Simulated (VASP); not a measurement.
Output of a VASP run:

OSZICAR:
```
       N       E                     dE             d eps       ncg     rms          rms(c)
DAV:   1     0.118100254053E+03    0.11810E+03   -0.86342E+03  1896   0.123E+03
DAV:   2     0.494101958586E+01   -0.11316E+03   -0.10771E+03  2072   0.280E+02
DAV:   3    -0.117180866182E+00   -0.50582E+01   -0.50340E+01  2257   0.603E+01
DAV:   4    -0.145757071101E+00   -0.28576E-01   -0.28571E-01  2062   0.469E+00
DAV:   5    -0.145920305582E+00   -0.16323E-03   -0.16323E-03  2157   0.335E-01    0.734E+00
DAV:   6     0.146593985351E+00    0.29251E+00   -0.63297E-01  2673   0.123E+01    0.575E+00
DAV:   7     0.155622843950E+00    0.90289E-02   -0.12254E-01  1982   0.293E+00    0.265E+00
DAV:   8     0.156827180199E+00    0.12043E-02   -0.15171E-02  1977   0.179E+00    0.202E-01
DAV:   9     0.157021539136E+00    0.19436E-03   -0.21444E-03  2232   0.732E-01    0.733E-02
DAV:  10     0.157022459392E+00    0.92026E-06   -0.18741E-04  1957   0.198E-01    0.309E-02
DAV:  11     0.157007346454E+00   -0.15113E-04   -0.58528E-05  1907   0.917E-02    0.198E-02
DAV:  12     0.157009447967E+00    0.21015E-05   -0.10324E-05  2052   0.489E-02    0.582E-03
DAV:  13     0.157009336117E+00   -0.11185E-06   -0.10051E-06  1982   0.711E-03    0.251E-03
DAV:  14     0.157009255634E+00   -0.80482E-07   -0.20420E-07  1886   0.308E-03
   1 F= 0.15700926E+00 E0= 0.15700926E+00  d E =0.000000E+00
```

File OUTCAR:
```
------------------------ aborting loop because EDIFF is reached ----------------------------------------
  FORCE on cell =-STRESS in cart. coord.  units (eV):
  Direction    XX          YY          ZZ          XY          YZ          ZX
  --------------------------------------------------------------------------------------
  Total       -0.0070506     -0.0070506     -0.0070506      0.0000000      0.0000000      0.0000000
  in kB       -0.1919186     -0.1919186     -0.1919186      0.0000000      0.0000000      0.0000000
  external PRESSURE =      -0.1919186 kB  Pullay stress =       0.0000000 kB
  volume of cell :       58.86
      direct lattice vectors                 reciprocal lattice vectors
     0.000000000  3.087422590  3.087422590    -0.161947380  0.161947380  0.161947380
     3.087422590  0.000000000  3.087422590     0.161947380 -0.161947380  0.161947380
     3.087422590  3.087422590  0.000000000     0.161947380  0.161947380 -0.161947380
  FREE ENERGIE OF THE ION-ELECTRON SYSTEM (eV)
  ---------------------------------------------------
  free  energy   TOTEN  =         0.1570092556 eV

  energy  without entropy=        0.1570092556  energy(sigma->0) =        0.15700926

 total charge

# of ion       s       p       d       tot
------------------------------------------
    1        0.710   0.381   9.383  10.474
    2        1.469   2.277   0.031   3.777
--------------------------------------------------
tot          2.178   2.658   9.415  14.251
```
(Selected blocks of OUTCAR.)

File POSCAR:
```
HgSe
1
    0.0000000000     3.0874225898     3.0874225898
    3.0874225898     0.0000000000     3.0874225898
    3.0874225898     3.0874225898     0.0000000000
Hg Se
1 1
Direct
  0.0000000000   0.0000000000   0.0000000000
  0.2500000000   0.2500000000   0.2500000000
```

Problem. Reconstruct the remaining input files.

Solution. Several could match; the one computed here: the input of the run itself, vdW-DF-cx, plane waves, VASP's PBE PAW potentials (set 64).

INCAR:
```
SYSTEM = HgSe
PREC = Accurate
ENCUT = 520
EDIFF = 1E-7
NELM = 100
ALGO = Normal
LREAL = .FALSE.
LASPH = .TRUE.
ISMEAR = -5
GGA = CX
LUSE_VDW = .TRUE.
AGGAC = 0.0
LMAXMIX = 6
LWAVE = .FALSE.
LCHARG = .TRUE.
LORBIT = 11
NEDOS = 601
ISIF = 2
```

File KPOINTS:
```
Automatic mesh
0
Gamma
12 12 12
0 0 0
```

POTCAR, in this order: Hg Se (PBE.64 set). Program: vasp_std.

For a metal the tetrahedron method with Blöchl corrections gives inexact stress and forces.

The compound is HgSe in the zinc blende structure. It was relaxed first.
